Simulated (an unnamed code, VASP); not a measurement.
# GeBr2 in two plane-wave programs

Wanted: the spread between two codes on one cell, functional and k mesh. The cell is generated by rule, not measured, and may not be a known phase. The cell comes out of the VASP series on this material, whose earlier steps may have relaxed, scaled or displaced it; both programs get it as it stands.

Calculated with the unnamed code; plane waves, with VASP 6.6.1 beside it; band structure at LDA, spin-orbit coupling, single point at LDA, spin-orbit coupling and band structure at LDA.

The structure was built from a prototype and need not be the compound's stable phase.

## (1) The structure

The structure is trigonal, space group P-3m1 (No. 164). Conventional cell: a = 3.804 Å, b = 3.804 Å, c = 6.406 Å, α = 90.00°, β = 90.00°, γ = 120.00°. Ge has 6 Br at 2.76 Å nearest. Nearest to Br lie 3 Ge at 2.76 Å. Farther neighbours and most contacts between anions are not listed.

## (2) VASP: band structure, LDA, spin-orbit coupling

The same path points are solved in both programs, so levels can be compared one by one.

Lines of VASP's logs that name or quote its potential files are left out.

Contents of INCAR:

```
SYSTEM = GeBr2
PREC = Accurate
ENCUT = 410
EDIFF = 1E-06
NELM = 100
ISMEAR = 0
SIGMA = 0.02
LREAL = .FALSE.
ALGO = Normal
GGA = CA
LNONCOLLINEAR = .TRUE.
MAGMOM = 0 0 0 0 0 0 0 0 0
NBANDS = 40
GGA_COMPAT = .FALSE.
LASPH = .TRUE.
LSORBIT = .TRUE.
LORBIT = 11
LWAVE = .FALSE.
LCHARG = .FALSE.
KPAR = 4
ISIF = 2
```

Contents of POSCAR:

```
GeBr2
1.0
    3.8042312600      0.0000000000      0.0000000000
   -1.9021156300      3.2945609130      0.0000000000
    0.0000000000      0.0000000000      6.4061400000
Ge Br
1 2
Direct
    0.0000000000      0.0000000000      0.0000000000
    0.3333333330      0.6666666670      0.2598882568
    0.6666666670      0.3333333330      0.7401117432
```

Contents of KPOINTS:

```
Automatic mesh
0
Gamma
8 8 4
0 0 0
```

Contents of KPOINTS_OPT:

```
Line mode
16
Line-mode
Reciprocal
  0.00000000   0.00000000   0.00000000 GAMMA
  0.50000000   0.00000000   0.00000000 M

  0.50000000   0.00000000   0.00000000 M
  0.33333333   0.33333333   0.00000000 K

  0.33333333   0.33333333   0.00000000 K
  0.00000000   0.00000000   0.00000000 GAMMA

  0.00000000   0.00000000   0.00000000 GAMMA
  0.00000000   0.00000000   0.50000000 A

  0.00000000   0.00000000   0.50000000 A
  0.50000000   0.00000000   0.50000000 L

  0.50000000   0.00000000   0.50000000 L
  0.33333333   0.33333333   0.50000000 H

  0.33333333   0.33333333   0.50000000 H
  0.00000000   0.00000000   0.50000000 A

  0.50000000   0.00000000   0.50000000 L
  0.50000000   0.00000000   0.00000000 M

  0.33333333   0.33333333   0.00000000 K
  0.33333333   0.33333333   0.50000000 H
```

Potentials, in the order of the species: Ge_d and Br (LDA family, release 64).

Run with:

```console
mpirun -np 4 vasp_ncl
```

Numbers of over 12 decimals in the logs are rounded to 6 here.

The log of the run:

```text
[banner, memory and clock lines left out]
running    4 mpi-ranks, on    1 nodes
 distrk:  each k-point on    1 cores,    4 groups
 distr:  one band on    1 cores,    1 groups

 POSCAR found type information on POSCAR GeBr
 POSCAR found :  2 types and       3 ions
 LDA part: xc-table for (Slater(with rela. corr.)+CA(PZ))
 , standard interpolation
 POSCAR, INCAR and KPOINTS ok, starting setup
 FFT: planning ... GRIDC
 FFT: planning ... GRID_SOFT
 FFT: planning ... GRID
 WAVECAR not read
 entering main loop
       N       E                     dE             d eps       ncg     rms          rms(c)
DAV:   1     0.258723574857E+03    0.25872E+03   -0.11067E+04  3688   0.209E+03
DAV:   2     0.332053744281E+02   -0.22552E+03   -0.21336E+03  3024   0.661E+02
DAV:   3    -0.882574918067E+01   -0.42031E+02   -0.41356E+02  3352   0.155E+02
DAV:   4    -0.111983130325E+02   -0.23726E+01   -0.23666E+01  3328   0.472E+01
DAV:   5    -0.112523493533E+02   -0.54036E-01   -0.54028E-01  3368   0.694E+00    0.582E+00
DAV:   6    -0.111186710379E+02    0.13368E+00   -0.17325E-01  3824   0.388E+00    0.367E+00
DAV:   7    -0.111144120728E+02    0.42590E-02   -0.80096E-02  3432   0.152E+00    0.121E+00
DAV:   8    -0.111134995377E+02    0.91254E-03   -0.45415E-03  3800   0.689E-01    0.496E-01
DAV:   9    -0.111134347700E+02    0.64768E-04   -0.97548E-04  3360   0.239E-01    0.109E-01
DAV:  10    -0.111134309666E+02    0.38034E-05   -0.11005E-04  3552   0.114E-01    0.240E-02
DAV:  11    -0.111134318027E+02   -0.83609E-06   -0.29598E-05  3192   0.403E-02    0.941E-03
DAV:  12    -0.111134320299E+02   -0.22728E-06   -0.19924E-06  3016   0.121E-02
   1 F= -.11113432E+02 E0= -.11113432E+02  d E =-.109270E-18  mag=    -0.0000     0.0000    -0.0000
 Start KPOINTS_OPT (optional k-point list driver)
k-point batch [1-35\144]
       N       E                     dE             ncg
DAV:   1    -0.694014220503E+03   -0.21708E+05     3776
DAV:   2    -0.853497806029E+04   -0.78410E+04     3008
DAV:   3    -0.996014913067E+04   -0.14252E+04     3336
DAV:   4    -0.100376902148E+05   -0.77541E+02     3368
DAV:   5    -0.100393931565E+05   -0.17029E+01     3368
DAV:   6    -0.100394449011E+05   -0.51745E-01     3600
DAV:   7    -0.100394468643E+05   -0.19632E-02     3472
DAV:   8    -0.100394469637E+05   -0.99416E-04     3712
DAV:   9    -0.100394469656E+05   -0.18325E-05     2112
DAV:  10    -0.100394469656E+05   -0.76123E-07     2184
[...]
k-point batch [141-144\144]
       N       E                     dE             ncg
DAV:   1     0.234844834588E+05   -0.36288E+04      448
DAV:   2     0.226067974234E+05   -0.87769E+03      344
DAV:   3     0.224426475209E+05   -0.16415E+03      352
DAV:   4     0.224329330819E+05   -0.97144E+01      384
DAV:   5     0.224327005565E+05   -0.23253E+00      384
DAV:   6     0.224326932044E+05   -0.73521E-02      408
DAV:   7     0.224326929585E+05   -0.24591E-03      384
DAV:   8     0.224326929425E+05   -0.15999E-04      440
DAV:   9     0.224326929421E+05   -0.39397E-06      256
```

From OUTCAR (step 2):

```text
ion  position               nearest neighbor table
   1  0.000  0.000  0.000-   2 2.76   3 2.76   2 2.76   3 2.76   3 2.76   2 2.76
   2  0.333  0.667  0.260-   1 2.76   1 2.76   1 2.76
   3  0.667  0.333  0.740-   1 2.76   1 2.76   1 2.76

  LATTYP: Found a hexagonal cell.
 ALAT       =     3.8042312600
 C/A-ratio  =     1.6839512538

 Subroutine GETGRP returns: Found 12 space group operations
 (whereof 12 operations were pure point group operations)

The static configuration has the point symmetry D_3d.

 Found     35 irreducible k-points:

   k-points           NKPTS =     35   k-points in BZ     NKDIM =     35   number of bands    NBANDS=     40

   dimension x,y,z NGX =    28 NGY =   28 NGZ =   42
   dimension x,y,z NGXF=    56 NGYF=   56 NGZF=   84

   ENCUT  =  410.0 eV  30.13 Ry    5.49 a.u.   6.28  6.28 10.58*2*pi/ulx,y,z

   NELECT =      28.0000    total number of electrons

 k-points in reciprocal lattice and weights: Automatic mesh
   0.00000000  0.00000000  0.00000000       0.004
   0.12500000  0.00000000  0.00000000       0.023
   0.25000000  0.00000000  0.00000000       0.023
   0.37500000  0.00000000  0.00000000       0.023
   0.50000000  0.00000000  0.00000000       0.012
   0.12500000  0.12500000  0.00000000       0.023
   0.25000000  0.12500000  0.00000000       0.047
   0.37500000  0.12500000  0.00000000       0.047
   0.25000000  0.25000000  0.00000000       0.023
[...]
0.25000000  0.25000000  0.50000000       0.023
   0.37500000  0.25000000  0.50000000       0.023

 average (electrostatic) potential at core
       1 -77.4891       2 -69.0848       3 -69.0848

 E-fermi :   2.4538

 k-point     1 :       0.0000    0.0000    0.0000
  band No.  band energies     occupation
    ...
     24       0.7430      1.00000
     25       0.7664      1.00000
     26       0.7664      1.00000
     27       0.9817      1.00000
     28       0.9817      1.00000
     29       4.6145      0.00000
     30       4.6145      0.00000
     31       5.5932      0.00000
     32       5.5932      0.00000
     33       5.8067      0.00000
    ...

 k-point     2 :       0.1250    0.0000    0.0000
  band No.  band energies     occupation
    ...
     24       0.4858      1.00000
     25       0.8135      1.00000
     26       0.8135      1.00000
     27       1.8465      1.00000
     28       1.8465      1.00000
     29       4.9942      0.00000
     30       4.9942      0.00000
     31       5.3867      0.00000
     32       5.3867      0.00000
     33       5.8297      0.00000
    ...

 k-point     3 :       0.2500    0.0000    0.0000
  band No.  band energies     occupation
    ...
     24       0.2967      1.00000
     25       0.7355      1.00000
     26       0.7355      1.00000
     27       1.9480      1.00000
     28       1.9480      1.00000
     29       4.8277      0.00000
     30       4.8277      0.00000
     31       5.9377      0.00000
     32       5.9377      0.00000
     33       6.0928      0.00000
    ...

  Total        0.7469867      0.7469867     -0.2922110     -0.0000000      0.0000000      0.0000000
  in kB       14.9060494     14.9060494     -5.8310431     -0.0000000      0.0000000      0.0000000
  external PRESSURE =       7.9936852 kB  Pullay stress =       0.0000000 kB

  energy-cutoff  :      410.00
  volume of cell :       80.29
      direct lattice vectors                 reciprocal lattice vectors
     3.804231260  0.000000000  0.000000000     0.262865197  0.151765292  0.000000000
    -1.902115630  3.294560913  0.000000000     0.000000000  0.303530585  0.000000000
     0.000000000  0.000000000  6.406140000     0.000000000  0.000000000  0.156100241

 POSITION                                       TOTAL-FORCE (eV/Angst)
 -----------------------------------------------------------------------------------
      0.00000      0.00000      0.00000         0.000000      0.000000      0.000000
     -0.00000      2.19637      1.66488        -0.000000      0.000000      0.006385
      1.90212      1.09819      4.74126         0.000000     -0.000000     -0.006385
 -----------------------------------------------------------------------------------
    total drift:                               -0.000000     -0.000000      0.000000

  FREE ENERGIE OF THE ION-ELECTRON SYSTEM (eV)
  ---------------------------------------------------
  free  energy   TOTEN  =       -11.1134320299 eV

  energy  without entropy=      -11.1134320299  energy(sigma->0) =      -11.11343203

 Spin-Orbit-Coupling matrix elements
 Ion:    1  E_soc:     -0.0140412
 Ion:    2  E_soc:     -0.0602018
 Ion:    3  E_soc:     -0.0602018

 total charge
# of ion       s       p       d       tot
------------------------------------------
    1        1.432   0.624  10.033  12.088
    2        1.625   3.183   0.021   4.830
    3        1.625   3.183   0.021   4.830
--------------------------------------------------
tot          4.681   6.990  10.076  21.747

 magnetization (x)
# of ion       s       p       d       tot
------------------------------------------
    1       -0.000   0.000   0.000  -0.000
    2        0.000   0.000   0.000   0.000
    3        0.000   0.000   0.000   0.000
--------------------------------------------------
tot         -0.000   0.000   0.000  -0.000

 magnetization (y)
# of ion       s       p       d       tot
------------------------------------------
    1        0.000   0.000   0.000   0.000
    2        0.000   0.000   0.000   0.000
    3        0.000   0.000   0.000   0.000
--------------------------------------------------
tot          0.000   0.000   0.000   0.000

 magnetization (z)
# of ion       s       p       d       tot
------------------------------------------
    1        0.000   0.000   0.000   0.000
    2        0.000   0.000   0.000   0.000
    3        0.000   0.000   0.000   0.000
--------------------------------------------------
tot          0.000   0.000   0.000   0.000

[... 3 further parts left out ...]
```

The run ends at a pressure of 0.80 GPa, with forces up to 0.0064 eV/Å.

## (3) the unnamed code: band structure, LDA, spin-orbit coupling

The unnamed code runs on its fully relativistic PAW (standard-fr) files.

The same cell, functional (in two slightly different forms), mesh and smearing now go to the unnamed code, which takes its cutoff from its data sets.

Contents of input.yaml:

```yaml
crystal:
  lattice:
    - [3.80423126, 0.0, 0.0]
    - [-1.90211563, 3.294560913, 0.0]
    - [0.0, 0.0, 6.40614]
  atoms:
    - { symbol: Ge, position: [0.0, 0.0, 0.0] }
    - { symbol: Br, position: [0.333333333, 0.666666667, 0.2598882568] }
    - { symbol: Br, position: [0.666666667, 0.333333333, 0.7401117432] }
hamiltonian:
  xc: lda
  pseudopotentials: { kind: paw_fr }
magnetization:
  noncollinear: true
  spin_orbit: true
kpoints:
  mp_grid: { grid: [8, 8, 4] }
  band_path:
    path:
      - [0.0, 0.0, 0.0]
      - [0.13333, 0.0, 0.0]
      - [0.3, 0.0, 0.0]
      - [0.46667, 0.0, 0.0]
      - [0.46667, 0.06667, 0.0]
      - [0.41111, 0.17778, 0.0]
      - [0.35556, 0.28889, 0.0]
      - [0.28889, 0.28889, 0.0]
      - [0.17778, 0.17778, 0.0]
      - [0.06667, 0.06667, 0.0]
      - [0.0, 0.0, 0.03333]
      - [0.0, 0.0, 0.2]
      - [0.0, 0.0, 0.36667]
      - [0.0, 0.0, 0.5]
      - [0.16667, 0.0, 0.5]
      - [0.3, 0.0, 0.5]
      - [0.46667, 0.0, 0.5]
      - [0.46667, 0.06667, 0.5]
      - [0.41111, 0.17778, 0.5]
      - [0.35556, 0.28889, 0.5]
      - [0.28889, 0.28889, 0.5]
      - [0.17778, 0.17778, 0.5]
      - [0.06667, 0.06667, 0.5]
      - [0.02222, 0.02222, 0.5]
      - [0.5, 0.0, 0.46667]
      - [0.5, 0.0, 0.3]
      - [0.5, 0.0, 0.13333]
      - [0.33333, 0.33333, 0.0]
      - [0.33333, 0.33333, 0.16667]
      - [0.33333, 0.33333, 0.33333]
      - [0.33333, 0.33333, 0.5]
    npoints: 1
scf:
  occupations: { method: gaussian, width: 0.02 }
  n_extra_bands: 14
output:
  forces: true
  stress: true
  eigenvalues: true
```

Run with:

```console
dft run input.yaml --threads 2 --pin off --max-ram 4608MiB --backend cpu --events-out ev --progress --plain --runs-dir out
```

The log of the run:

```text
scf.n_extra_bands = 14 over 28 filled bands (N_el = 28.0): the run solves 42 bands
Engine: dft, aarch64-unknown-linux-gnu
Pseudopotentials: kind: paw_fr
Pseudopotential: Ge, paw_fr, valence charge 14, recommended cutoff 420 eV (normal), Ge.paw#standard-fr
Pseudopotential: Br, paw_fr, valence charge 7, recommended cutoff 420 eV (normal), Br.paw#standard-fr
Functional definition: SPW92
  exchange = slater_x
  correlation = pw_c
non-collinear run that drives no moment, with spin-orbit: no starting moment large enough to seed its density (crystal.atoms[].spin), no starting occupations that ask for one, no magnetisation constraint and no magnetic field, so the semilocal B_xc is pinned to zero
Crystal: 3 atoms, lattice volume = 80.290 Å³
Basis set: ecut = 420 eV, 1557 PW (Γ)
Bands: 42, of which v1, the nominal top of the filled ones, is band 28 counted from 1 (27 counted from 0)
Symmetry: 12 space group operations + 12 with time reversal
Magnetic group: BNS 164.86 (UNI 1316), of the structure as read, at distance tolerance 4.3e-5 Å
k-points: 35 of 256
Projection manifold: j_resolved (fully-relativistic pseudo-atomic orbitals)
Non-local potential: Ge, projectors of the file, l = 0: 2, l = 1: 4, l = 2: 6, l = 3: 2
Non-local potential: Br, projectors of the file, l = 0: 2, l = 1: 4, l = 2: 4
PAW form: soft (Blöchl's): semilocal exchange-correlation on the pseudo side does not see the compensation charge
PAW frozen core: Ge, regenerated for the run's functional, and the local potential with it (the file was generated under x = pbe(κ = 0.804, μ = 0.219515), c = pbe(β = 0.066725))
PAW frozen core: Br, regenerated for the run's functional, and the local potential with it (the file was generated under x = pbe(κ = 0.804, μ = 0.219515), c = pbe(β = 0.066725))
PAW one-centre angular grid: Ge, 590 points (default); XC on 64 Gauss nodes
PAW one-centre angular grid: Br, 110 points (default); XC on 64 Gauss nodes
Initial density: superposition of atomic densities (chi_scale 0.1, normalization cell, long waves kept (reshape's long-wave potential 0.23 eV rms))
Initial wavefunctions: pseudopotential atomic-orbital guess
Functional: x = slater, c = lda
SCF iter   1: F=—  HF=-9606.685413 eV  |F-HF|=—  |Δ(HF+E_count)|=         —  Δρ=3.48e-2  dr2=3.38e0  dr2_m=0.00e0 (ungated)  ethr=3.10e-3  |M|=0.00e0 ∫|m|=0.00e0 μB  |m|>n=0.0e0 m-floor=0.0e0 τ_xc=0.0e0  β_m=0.30  ⟨swp⟩=9.1  Hψ=4018  notcnv=0  defer=30
preconditioner: auto → Resta (q_TF=auto, 2.289 Å⁻¹)  ε∞=3.2  [insulator: Δε(μ)=1.473 eV  Ē_g=11.977 eV  σ=0.020 eV  W_gap=1.00  n_scr=22 (ndim 8)  ℏωp=17.6 eV  f_vac=0.019  D(μ)=0.00/eV (n_scr^D=0)  ε∞_Penn≈3.2]
spin=Noncollinear: Resta preconditioning applied to the charge; magnetization (m_x, m_y, m_z) channels mix plain (no charge-response kernel on spin).
SCF iter   2: F=—  HF=-9605.998640 eV  |F-HF|=—  |Δ(HF+E_count)|=   6.87e-1  Δρ=1.77e-2  dr2=7.36e-1  dr2_m=0.00e0 (ungated)  ethr=3.10e-3  |M|=0.00e0 ∫|m|=0.00e0 μB  |m|>n=0.0e0 m-floor=0.0e0 τ_xc=0.0e0  β_m=0.42  ⟨swp⟩=3.7  Hψ=1490  notcnv=0  defer=260
SCF iter   3: F=—  HF=-9605.800884 eV  |F-HF|=—  |Δ(HF+E_count)|=   1.98e-1  Δρ=6.27e-3  dr2=3.65e-2  dr2_m=0.00e0 (ungated)  ethr=2.63e-3  |M|=0.00e0 ∫|m|=0.00e0 μB  |m|>n=0.0e0 m-floor=0.0e0 τ_xc=0.0e0  β_m=0.60  ⟨swp⟩=2.3  Hψ=874  notcnv=0  defer=260
SCF iter   4: F=—  HF=-9605.789192 eV  |F-HF|=—  |Δ(HF+E_count)|=   1.17e-2  Δρ=1.16e-3  dr2=1.19e-3  dr2_m=0.00e0 (ungated)  ethr=1.30e-4  |M|=0.00e0 ∫|m|=0.00e0 μB  |m|>n=0.0e0 m-floor=0.0e0 τ_xc=0.0e0  β_m=0.62  ⟨swp⟩=2.8  Hψ=1520  notcnv=0  defer=258
SCF iter   5: F=—  HF=-9605.789199 eV  |F-HF|=—  |Δ(HF+E_count)|=   7.72e-6  Δρ=3.85e-4  dr2=1.07e-4  dr2_m=0.00e0 (ungated)  ethr=4.24e-6  |M|=0.00e0 ∫|m|=0.00e0 μB  |m|>n=0.0e0 m-floor=0.0e0 τ_xc=0.0e0  β_m=0.75  ⟨swp⟩=2.0  Hψ=1096  notcnv=0  defer=258
SCF iter   6: F=—  HF=-9605.789256 eV  |F-HF|=—  |Δ(HF+E_count)|=   5.67e-5  Δρ=1.08e-4  dr2=9.39e-6  dr2_m=0.00e0 (ungated)  ethr=3.81e-7  |M|=0.00e0 ∫|m|=0.00e0 μB  |m|>n=0.0e0 m-floor=0.0e0 τ_xc=0.0e0  β_m=0.76  ⟨swp⟩=2.2  Hψ=979  notcnv=0  defer=258
SCF iter   7: F=—  HF=-9605.789256 eV  |F-HF|=—  |Δ(HF+E_count)|=   1.78e-7  Δρ=2.64e-5  dr2=6.28e-7  dr2_m=0.00e0 (ungated)  ethr=3.35e-8  |M|=0.00e0 ∫|m|=0.00e0 μB  |m|>n=0.0e0 m-floor=0.0e0 τ_xc=0.0e0  β_m=0.88  ⟨swp⟩=1.9  Hψ=816  notcnv=0  defer=258
SCF iter   8: F=-9605.789256 eV  HF=-9605.789256 eV  |F-HF|=2.43e-9  |Δ(HF+E_count)|=   5.21e-7  Δρ=5.34e-6  dr2=2.47e-8  dr2_m=0.00e0 (ungated)  ethr=3.57e-10  |M|=0.00e0 ∫|m|=0.00e0 μB  |m|>n=0.0e0 m-floor=0.0e0 τ_xc=0.0e0  ⟨swp⟩=13.1  Hψ=4127  notcnv=0
SCF 1 converged in 8 iterations: F = -9605.789256 eV  dr2 = 2.47e-8
  greatest PAW one-centre occupation: 0.998 electrons in one spin orbital (limit 2), on the Ge atom at site 0 (counted from 0), in its partial waves of l = 2
NSCF: frozen V_eff on 31 k-points
SCF converged after 8 iterations
Magnetization: |M| = 0.0000 μB,  M = (+0.0000, +0.0000, +0.0000) μB
Absolute magnetization: 0.0000 μB (∫|m|)
  site 0: m = (+0.0000, +0.0000, +0.0000) μB, |m| = 0.0000 μB  (R = 1.14 Å)
  site 1: m = (+0.0000, +0.0000, +0.0000) μB, |m| = 0.0000 μB  (R = 1.14 Å)
  site 2: m = (+0.0000, +0.0000, +0.0000) μB, |m| = 0.0000 μB  (R = 1.14 Å)
Free energy (F): -9605.789256 eV
Harris-Foulkes:  -9605.789256 eV  (|F-HF|=2.43e-9)
Internal energy: -9605.789256 eV  (E = F + TS)
E sigma→0 (E₀):  -9605.789256 eV
Fermi energy:    5.712489 eV
--- Per-component energies (eV) ---
  E_band       = -218.291216
  E_kinetic    = 377.330140
  E_local      = -3389.469585  (includes V_loc(G=0)·N_el)
  E_nonlocal   = 558.793617
  E_hartree    = 1418.204453
  E_xc         = -597.175762
  E_vxc        = -274.068350  (∫ρ·V_xc dr)
  E_paw        = -6256.213449  (= ΣΔE_a)
  E_vpaw       = -327.284567  (= ΣTr[D̂ρ^β])
  E_aug_tail   = 0.000341  (compensation charges beyond the density's cutoff)
  E_ewald      = -1719.586976
  E_core_change = 2.327964  (= ΣΔE_core)
  E_smearing   = -0.000000  (= −TS)
  E_closure    = -0.000000  (closes the sum)
  Σ components = -9605.789256   (vs F -9605.789256, Δ=0.00e0)
--- Forces (eV/Å), atoms counted from 1 ---
  atom   1  Ge     0.00000000     0.00000000     0.00000000
  atom   2  Br     0.00000000    -0.00000000    -0.01055679
  atom   3  Br     0.00000000     0.00000000     0.01055679
  max |Σ_I F_I| component: 1.85e-17 eV/Å
--- Stress (GPa, compression-positive) ---
        1.531341       0.000000      -0.000000
        0.000000       1.531341       0.000000
       -0.000000       0.000000      -0.539140
  P = ⅓ Tr σ = 0.8412 GPa (8.412 kbar)
--- Band table (eV; the first three rows and the last of 35) ---
  k-point 0: bands = [... 24 lower, 3.1936, 3.1936, 3.3949, 3.3949, 7.0359, 7.0359, 8.0187, 8.0187, ... 10 higher]
  k-point 1: bands = [... 24 lower, 3.2830, 3.2830, 4.2347, 4.2347, 6.8753, 6.8753, 7.9465, 7.9465, ... 10 higher]
  k-point 2: bands = [... 24 lower, 3.3292, 3.3292, 4.7499, 4.7499, 6.6751, 6.6751, 7.8770, 7.8770, ... 10 higher]
  k-point 34: bands = [... 24 lower, 2.7277, 2.7277, 4.2536, 4.2536, 7.6730, 7.6730, 7.7749, 7.7749, ... 10 higher]
```

Elapsed: 15 s, on 2 threads of Arm Neoverse V2, shared host; peak memory 0.53 GiB; 30 s of CPU time.

(Part 1 of 2 ends here.)

[Lines on the potential files, build, host, timing and source positions are cut from VASP's logs without a mark.]

[Logs are printed without paths, hosts, clocks, repeated set-up lines and the standing remarks that a program may print on its own settings, such as how far it seeks lower states.]

[Hosts, paths, dates, database ids (printed as entryN), source tags and the programs' standing remarks are cut or masked in the printed files.]
